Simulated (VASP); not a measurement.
Computed with PBEsol GGA, VASP's PBE PAW potentials (set 64) (plane waves; VASP).

A VASP calculation is set up with these files.

**INCAR**
```
LWAVE  =  .FALSE.
GGA  =  PS
SIGMA  =  0.05   ! width (eV)
PREC  =  Accurate
ENCUT  =  520
EDIFF  =  1E-7
LREAL  =  .FALSE.   ! projection in real space or not
ICHARG  =  11   ! fixed density
LASPH  =  .TRUE.
NELM  =  100   ! most electronic steps
LCHARG  =  .FALSE.
ISMEAR  =  0
SYSTEM  =  P
LORBIT  =  11   ! lm-projected
ALGO  =  Normal   ! blocked Davidson
```

KPOINTS:
```
k-points along high-symmetry lines
8
Line-mode
Reciprocal
  0.000000   0.000000   0.000000 ! GAMMA
 -0.500000   0.500000   0.000000 ! Y

 -0.500000   0.500000   0.000000 ! Y
 -0.274939   0.725061   0.000000 ! C_0

  0.274939   0.274939   0.000000 ! SIGMA_0
  0.000000   0.000000   0.000000 ! GAMMA

  0.000000   0.000000   0.000000 ! GAMMA
  0.000000   0.000000   0.500000 ! Z

  0.000000   0.000000   0.500000 ! Z
  0.274939   0.274939   0.500000 ! A_0

 -0.274939   0.725061   0.500000 ! E_0
 -0.500000   0.500000   0.500000 ! T

 -0.500000   0.500000   0.500000 ! T
 -0.500000   0.500000   0.000000 ! Y

  0.000000   0.000000   0.000000 ! GAMMA
  0.000000   0.500000   0.000000 ! S

  0.000000   0.500000   0.000000 ! S
  0.000000   0.500000   0.500000 ! R

  0.000000   0.500000   0.500000 ! R
  0.000000   0.000000   0.500000 ! Z

  0.000000   0.000000   0.500000 ! Z
 -0.500000   0.500000   0.500000 ! T
```

POSCAR:
```
P
1
    1.6590954393    -5.1245831028     0.0000000000
    1.6590954393     5.1245831028     0.0000000000
    0.0000000000     0.0000000000     4.1982712734
P
4
Direct
  0.1055734316   0.8944265684   0.9268483723
  0.3944265684   0.6055734316   0.4268483723
  0.6055734316   0.3944265684   0.5731516277
  0.8944265684   0.1055734316   0.0731516277
```

POTCAR, in this order: P (PBE.64 set). Program: vasp_std. Read from the step before: CHGCAR.

Output

**OSZICAR**
```
       N       E                     dE             d eps       ncg     rms          rms(c)
DAV:   1     0.651378650533E+02    0.65138E+02   -0.85305E+03  2464   0.122E+03
DAV:   2    -0.165286036595E+02   -0.81666E+02   -0.79398E+02  3286   0.177E+02
DAV:   3    -0.207466526595E+02   -0.42180E+01   -0.41848E+01  3356   0.419E+01
DAV:   4    -0.208091985397E+02   -0.62546E-01   -0.62473E-01  3012   0.563E+00
DAV:   5    -0.208103663022E+02   -0.11678E-02   -0.11671E-02  3374   0.709E-01
DAV:   6    -0.208103959935E+02   -0.29691E-04   -0.29687E-04  3100   0.107E-01
DAV:   7    -0.208103971525E+02   -0.11591E-05   -0.11594E-05  3438   0.169E-02
DAV:   8    -0.208103971959E+02   -0.43334E-07   -0.43737E-07  2708   0.296E-03
   1 F= -.20810397E+02 E0= -.20810109E+02  d E =-.577366E-03
```

### OUTCAR
```
 val. band max:        7.2485300398   @ k =  -0.4035   0.5965   0.0000

 cond. band min:       7.2832388795   @ k =  -0.4357   0.5643   0.0000



 k-point     1 :       0.0000    0.0000    0.0000
  band No.  band energies     occupation
      1      -8.7654      2.00000
      2      -5.4497      2.00000
      3      -1.9675      2.00000
      4      -0.0702      2.00000
      5       2.0893      2.00000
      6       2.9290      2.00000
      7       3.1643      2.00000
      8       4.3222      2.00000
      9       4.6083      2.00000
     10       5.8386      2.00000
     11       8.1538      0.00000
     12       8.3882      0.00000
     13       9.0904      0.00000
     14      10.6030      0.00000

 k-point     2 :      -0.0714    0.0714    0.0000
  band No.  band energies     occupation
      1      -8.7519      2.00000
      2      -5.4928      2.00000
      3      -1.9597      2.00000
      4      -0.0192      2.00000
      5       2.1144      2.00000
      6       2.8627      2.00000
      7       3.1477      2.00000
      8       4.2877      2.00000
      9       4.6345      2.00000
     10       5.9376      2.00000
     11       8.2063      0.00000
     12       8.3269      0.00000
     13       9.1534      0.00000
     14      10.5864      0.00000

 k-point     3 :      -0.1429    0.1429    0.0000
  band No.  band energies     occupation
      1      -8.7129      2.00000
      2      -5.6118      2.00000
      3      -1.9374      2.00000
      4       0.1238      2.00000
      5       2.1720      2.00000
      6       2.6928      2.00000
      7       3.1036      2.00000
      8       4.2210      2.00000
      9       4.7053      2.00000
     10       6.2040      2.00000
     11       8.1933      0.00000
     12       8.3155      0.00000
     13       9.2901      0.00000
     14      10.5422      0.00000

 k-point     4 :      -0.2143    0.2143    0.0000
  band No.  band energies     occupation
      1      -8.6527      2.00000
...
```

The density is held fixed in this step, so its total energy and stress have no physical meaning. Without a dispersion term in the relaxation, distances and binding between the weakly bound layers, chains or molecules are unreliable, and so is what depends on them.

The "val. band max" and "cond. band min" lines don't mark a gap here: both levels belong to band 11, which is partly filled at those two k-points, so this run gives a metal. Real black phosphorus is a narrow-gap semiconductor.

The compound is P in the black structure. It was relaxed first, which changed the volume by -6 %.
